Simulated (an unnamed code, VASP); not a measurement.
## AlTlO2 (chalcopyrite type (invented)) in two plane-wave programs

Wanted: the spread between two codes on one cell, functional and k mesh. The cell is generated by rule, not measured, and may not be a known phase. The cell is taken from a series of runs on this material, whose earlier steps may have relaxed, scaled, displaced or heated it; both programs get it as it stands.

Calculated with the unnamed code; plane waves, with VASP 6.6.1 beside it; PBEsol.

### 1. The structure

It takes space group I-42d (No. 122, tetragonal). Conventional cell: a = 5.523 Å, b = 5.523 Å, c = 7.866 Å, α = 90.00°, β = 90.00°, γ = 90.00°. Tl has 4 O at 2.84 Å nearest. Nearest to Al lie 4 O at 1.76 Å. Nearest to O lie 2 Al at 1.76 Å. Farther neighbours and most contacts between anions are not listed.

Structure file:

```cif
data_structure
_symmetry_space_group_name_H-M 'I-42d'
_symmetry_Int_Tables_number 122
_cell_length_a 5.5232
_cell_length_b 5.5232
_cell_length_c 7.8659
_cell_angle_alpha 90.000
_cell_angle_beta 90.000
_cell_angle_gamma 90.000
_cell_volume 239.95
loop_
_atom_site_label
_atom_site_type_symbol
_atom_site_symmetry_multiplicity
_atom_site_Wyckoff_symbol
_atom_site_fract_x
_atom_site_fract_y
_atom_site_fract_z
_atom_site_occupancy
Tl1 Tl 4 a 0.00000 0.00000 0.00000 1
Al1 Al 4 b 0.50000 0.50000 0.00000 1
O1 O 8 d 0.58806 0.25000 0.12500 1
```

### 2. The unnamed code: zone-centre phonons, PBEsol

The unnamed code runs on its default PAW (the set named soft_2) files.

Second derivatives magnify differences that forces hide, and they need a tight electronic threshold.

Input file input.yaml:

```yaml
crystal:
  lattice:
    - [-2.7615892794, 2.7615892794, 3.9329369632]
    - [2.7615892794, -2.7615892794, 3.9329369632]
    - [2.7615892794, 2.7615892794, -3.9329369632]
  atoms:
    - { symbol: Tl, position: [0.0, 0.0, 0.0] }
    - { symbol: Tl, position: [0.75, 0.25, 0.5] }
    - { symbol: Al, position: [0.5, 0.5, 0.0] }
    - { symbol: Al, position: [0.25, 0.75, 0.5] }
    - { symbol: O, position: [0.375, 0.7130563207, -0.1619436793] }
    - { symbol: O, position: [0.875, 0.5369436793, 0.1619436793] }
    - { symbol: O, position: [0.2869436793, 0.125, 0.6619436793] }
    - { symbol: O, position: [0.4630563207, 0.625, 0.3380563207] }
kpoints:
  mp_grid: { grid: [6, 6, 6] }
hamiltonian:
  xc: pbesol
scf:
  occupations: { method: fixed }
output:
  eigenvalues: true
phonons:
  method: dfpt
  dielectric: true
  rigid_motions: translations
```

On the command line:

```sh
> dft run input.yaml --threads 4 --pin off --max-ram 9216MiB --backend cpu --events-out ev --progress --plain --runs-dir out
```

Numbers of over 12 decimals in the logs are rounded to 6 here.

What it wrote:

```text
Engine: dft, aarch64-unknown-linux-gnu
Pseudopotentials: kind: paw
Pseudopotential: Tl, paw, valence charge 13, recommended cutoff 420 eV (normal), Tl.paw
Pseudopotential: Al, paw, valence charge 3, recommended cutoff 420 eV (normal), Al.paw
Pseudopotential: O, paw, valence charge 6, recommended cutoff 420 eV (normal), O.paw
Functional definition: PBEsol
  exchange = pbesol_x
  correlation = pbesol_c
Crystal: 8 atoms, lattice volume = 119.976 Å³
Basis set: ecut = 420 eV, 2341 PW (Γ), exchange–correlation on 80×80×80 points (8 copies of the dense FFT grid, shifted against one another)
Bands: 36, of which v1, the nominal top of the filled ones, is band 28 counted from 1 (27 counted from 0)
Symmetry: 8 space group operations
k-points: 112 of 216 (irreducible under 1 space group operation, time reversal used)
Non-local potential: Tl, projectors of the file, l = 0: 2, l = 1: 2, l = 2: 2, l = 3: 1
Non-local potential: Al, projectors of the file, l = 0: 2, l = 1: 2, l = 2: 1
Non-local potential: O, projectors of the file, l = 0: 2, l = 1: 2, l = 2: 1
PAW form: soft (Blöchl's): semilocal exchange-correlation on the pseudo side does not see the compensation charge
PAW frozen core: Tl, regenerated for the run's functional, and the local potential with it (the file was generated under x = pbe(κ = 0.804, μ = 0.219515), c = pbe(β = 0.066725))
PAW frozen core: Al, regenerated for the run's functional, and the local potential with it (the file was generated under x = pbe(κ = 0.804, μ = 0.219515), c = pbe(β = 0.066725))
PAW frozen core: O, regenerated for the run's functional, and the local potential with it (the file was generated under x = pbe(κ = 0.804, μ = 0.219515), c = pbe(β = 0.066725))
PAW one-centre angular grid: Tl, 590 points (default); XC on 64 Gauss nodes
PAW one-centre angular grid: Al, 110 points (default); XC on 64 Gauss nodes
PAW one-centre angular grid: O, 110 points (default); XC on 64 Gauss nodes
Initial density: superposition of atomic densities (neutral atoms: chi_scale 0, normalization atom), corrected by the library's trained network
Initial wavefunctions: pseudopotential atomic-orbital guess
Functional: x = pbesol(κ = 0.804, μ = 0.123457), c = pbesol(β = 0.046)
SCF iter   1: F=—  HF=-25890.522703 eV  |F-HF|=—  |Δ(HF+E_count)|=         —  Δρ=1.28e-2  dr2=1.76e-1  ethr=1.77e-3  ⟨swp⟩=4.9  Hψ=15783  notcnv=0  defer=666
preconditioner: auto → Resta (q_TF=auto, 2.403 Å⁻¹)  ε∞=4.5  [insulator: Δε(μ)=2.437 eV  Ē_g=13.478 eV  n_scr=26 (ndim 8)  ℏωp=25.4 eV  f_vac=0.000  ε∞_Penn≈4.5]
SCF iter   2: F=—  HF=-25890.480198 eV  |F-HF|=—  |Δ(HF+E_count)|=   4.25e-2  Δρ=3.04e-3  dr2=5.69e-3  ethr=3.14e-4  ⟨swp⟩=2.0  Hψ=7246  notcnv=0  defer=670
SCF iter   3: F=—  HF=-25890.479015 eV  |F-HF|=—  |Δ(HF+E_count)|=   1.18e-3  Δρ=8.79e-4  dr2=7.71e-4  ethr=1.02e-5  ⟨swp⟩=2.0  Hψ=6933  notcnv=0  defer=671
SCF iter   4: F=—  HF=-25890.479027 eV  |F-HF|=—  |Δ(HF+E_count)|=   1.19e-5  Δρ=1.77e-4  dr2=4.07e-5  ethr=1.38e-6  ⟨swp⟩=2.7  Hψ=5933  notcnv=0  defer=594
SCF iter   5: F=—  HF=-25890.479042 eV  |F-HF|=—  |Δ(HF+E_count)|=   1.56e-5  Δρ=2.75e-5  dr2=7.77e-7  ethr=7.27e-8  ⟨swp⟩=2.6  Hψ=6422  notcnv=0  defer=264
SCF iter   6: F=—  HF=-25890.479043 eV  |F-HF|=—  |Δ(HF+E_count)|=   6.37e-7  Δρ=4.20e-6  dr2=2.49e-8  ethr=1.39e-9  ⟨swp⟩=2.2  Hψ=5785  notcnv=0  defer=238
SCF iter   7: F=—  HF=-25890.479043 eV  |F-HF|=—  |Δ(HF+E_count)|=   1.08e-8  Δρ=7.58e-7  dr2=5.95e-10  ethr=4.45e-11  ⟨swp⟩=2.5  Hψ=6965  notcnv=0  defer=238
SCF iter   8: F=-25890.479043 eV  HF=-25890.479043 eV  |F-HF|=1.09e-11  |Δ(HF+E_count)|=  2.33e-10  Δρ=1.09e-7  dr2=1.37e-11  ethr=1.00e-12  ⟨swp⟩=12.2  Hψ=24609  notcnv=0
SCF 1 converged in 8 iterations: F = -25890.479043 eV  dr2 = 1.37e-11
  greatest PAW one-centre occupation: 0.967 electrons in one spin orbital (limit 2), on the Tl atom at site 0 (counted from 0), in its partial waves of l = 2
NSCF: frozen V_eff on 4 k-points
DFPT response loops at Γ: preconditioner auto → none (the input reference at scf.mixing.eps_inf says where Resta's filter doesn't serve); β = 0.50; Broyden in place of MSR1
── the response to a field inside a basis, on 6×6×6 k-points: an SCF that follows is theirs, and a resumed run solves both again ──
Bands: 29, of which v1, the nominal top of the filled ones, is band 28 counted from 1 (27 counted from 0)
k-points: 28 of 216 (time reversal used)
Initial density: handed on by an earlier stage of this run
Initial wavefunctions: pseudopotential atomic-orbital guess (no wavefunctions were taken with the density)
Eigensolver: Dense (28 Hₖ)
SCF iter   1: F=—  HF=-25890.427690 eV  |F-HF|=—  |Δ(HF+E_count)|=         —  Δρ=3.30e-4  dr2=3.67e-5  ethr=1.00e-1
preconditioner: auto → Resta (q_TF=auto, 2.403 Å⁻¹)  ε∞=7.0  [insulator: Δε(μ)=2.630 eV  Ē_g=10.342 eV  n_scr=26 (ndim 8)  ℏωp=25.4 eV  f_vac=0.000  ε∞_Penn≈7.0]
SCF iter   2: F=—  HF=-25890.427686 eV  |F-HF|=—  |Δ(HF+E_count)|=   4.26e-6  Δρ=1.23e-4  dr2=9.85e-6  ethr=6.56e-8
SCF iter   3: F=—  HF=-25890.427686 eV  |F-HF|=—  |Δ(HF+E_count)|=   1.98e-7  Δρ=6.73e-5  dr2=2.20e-6  ethr=1.76e-8
SCF iter   4: F=—  HF=-25890.427686 eV  |F-HF|=—  |Δ(HF+E_count)|=   2.03e-7  Δρ=2.68e-5  dr2=3.60e-7  ethr=3.93e-9
SCF iter   5: F=-25890.427686 eV  HF=-25890.427686 eV  |F-HF|=1.04e-9  |Δ(HF+E_count)|=   2.47e-8  Δρ=5.18e-6  dr2=1.61e-8  ethr=6.42e-10
SCF 1 converged in 5 iterations: F = -25890.427686 eV  dr2 = 1.61e-8
DFPT response loops at Γ: mixed as the last ones told, above
SCF converged after 8 iterations
Free energy (F): -25890.479043 eV
Harris-Foulkes:  -25890.479043 eV  (|F-HF|=1.09e-11)
Internal energy: -25890.479043 eV  (E = F + TS)
E sigma→0 (E₀):  -25890.479043 eV
Fermi energy:    6.593960 eV
--- Per-component energies (eV) ---
  E_band       = -33.610591
  E_kinetic    = 1420.026478
  E_local      = -3220.244449  (includes V_loc(G=0)·N_el)
  E_nonlocal   = 853.425325
  E_hartree    = 1163.455151
  E_xc         = -831.740677
  E_vxc        = -721.101961  (∫ρ·V_xc dr)
  E_paw        = -21551.562247  (= ΣΔE_a)
  E_vpaw       = -692.636230  (= ΣTr[D̂ρ^β])
  E_aug_tail   = 0.009968  (compensation charges beyond the density's cutoff)
  E_ewald      = -3724.104554
  E_core_change = 0.255960  (= ΣΔE_core)
  E_smearing   = -0.000000  (= −TS)
  E_closure    = 0.000000  (closes the sum)
  Σ components = -25890.479043   (vs F -25890.479043, Δ=0.00e0)
--- Band table (eV; the first three rows and the last of 112) ---
  k-point 0: bands = [... 24 lower, 5.5210, 5.5964, 5.5964, 5.8438, 9.6375, 10.5062, 10.5062, 13.3761, ... 4 higher]
  k-point 1: bands = [... 24 lower, 4.8678, 5.5818, 6.0371, 6.3222, 9.8197, 10.5490, 11.2291, 12.7303, ... 4 higher]
  k-point 2: bands = [... 24 lower, 5.1746, 5.4677, 6.1610, 6.2443, 10.1719, 10.5712, 11.8304, 12.1178, ... 4 higher]
  k-point 111: bands = [... 24 lower, 5.6468, 5.6468, 6.3287, 6.3287, 10.2783, 10.2783, 11.5752, 11.5752, ... 4 higher]
--- Phonons (Γ-DFPT): 7 representative perturbations + reference, on 112 of 216 k-points (Σ response iterations 26) ---
  k mesh reduced under 1 symmetry operation, with k and −k counted as one. Each operation leaves every solved perturbation unchanged. A smaller set is not considered because the run solves the response to a homogeneous field
  ASR residual: 3.536e-5 → 0.000e0 eV/Å²; symmetrization residual: 7.132e-6 eV/Å²
  ASR residual per site (eV/Å²): 2.42e-5 2.42e-5 2.14e-5 2.14e-5 3.54e-5 3.54e-5 3.54e-5 3.54e-5
  Γ frequencies (cm⁻¹): -72.06 -72.06 0.00 0.00 0.00 56.48 60.03 60.03 60.32 80.55 80.55 273.70 274.17 334.94 339.87 356.15 356.15 540.22 555.53 555.53 818.96 834.90 834.90 844.65
  ε∞ (high-frequency dielectric tensor):
        5.445991    -0.000000     0.000000
       -0.000000     5.445991    -0.000000
        0.000000    -0.000000     5.282988
  softest optical mode at Γ: -72.06 cm⁻¹; the repairs (sum rule, projections) moved no ω² at Γ by more than (1.92 cm⁻¹)²
  Born effective charges Z* (e; rows j = field, columns β = displacement):
    site 0:
         2.15233    0.01144   -0.00000
        -0.01144    2.15233   -0.00000
        -0.00000   -0.00000    1.77296
    site 1:
         2.15233   -0.01144    0.00000
         0.01144    2.15233   -0.00000
         0.00000   -0.00000    1.77296
    site 2:
         2.75515   -0.40169   -0.00000
         0.40169    2.75515    0.00000
        -0.00000   -0.00000    2.53362
    site 3:
         2.75515    0.40169    0.00000
        -0.40169    2.75515    0.00000
        -0.00000   -0.00000    2.53362
    site 4:
        -2.37642    0.00000   -0.00000
        -0.00000   -2.53107    0.12352
        -0.00000    0.11161   -2.15329
    site 5:
        -2.37642    0.00000    0.00000
        -0.00000   -2.53107   -0.12352
         0.00000   -0.11161   -2.15329
    site 6:
        -2.53107   -0.00000   -0.12352
        -0.00000   -2.37642    0.00000
        -0.11161    0.00000   -2.15329
    site 7:
[...]
Z* charge neutrality: 7.621e-3 e pre-enforcement
  solved inside a basis spanned on kpoints, on 6×6×6 k-points, its susceptibility summed on 8×8×10: ε∞ is read to err by 2.3e-2, Z* by 1.7e-2 e (field_mesh: kpoints solves on kpoints); Z* is corrected for what the basis lacks
  optical modes at Γ without the LO–TO term, one row a degenerate level:
      ω (cm⁻¹)  modes    IR ((D/Å)²/amu)
[...]
optical modes at Γ + LO–TO along q̂ = [1.0000, 0.0000, 0.0000]:
      ω (cm⁻¹)  modes    IR ((D/Å)²/amu)
[...]
optical modes at Γ + LO–TO along q̂ = [0.0000, 1.0000, 0.0000]:
      ω (cm⁻¹)  modes    IR ((D/Å)²/amu)
[...]
optical modes at Γ + LO–TO along q̂ = [0.0000, 0.0000, 1.0000]:
      ω (cm⁻¹)  modes    IR ((D/Å)²/amu)
[...]
339.87      1             0.0000
        356.15      2            27.9413
        406.24      1            14.7596
        540.22      1             0.0000
        555.53      2            16.6586
        834.90      2            39.9845
        844.65      1             0.0000
        858.87      1            22.0314
```

It took 2.5 min on 4 threads of Arm Neoverse V2, shared host; peak memory 2.1 GiB.

In the SCF lines HF is the Harris–Foulkes energy and dr2 the Hartree energy of the density residual, in eV; the loop may stop once dr2 is under the threshold and the program's other checks hold. Hψ counts applications of the Hamiltonian.

(Part 1 of 3 ends here.)

[Lines on the potential files, build, host, timing and source positions are cut from VASP's logs without a mark.]

[Logs are printed without paths, hosts, clocks, repeated set-up lines and the standing remarks that a program may print on its own settings, such as how far it seeks lower states.]

[Hosts, paths, dates, database ids (printed as entryN), source tags and the programs' standing remarks are cut or masked in the printed files.]

[VASP runs that did not converge can be left out without a line of their own.]
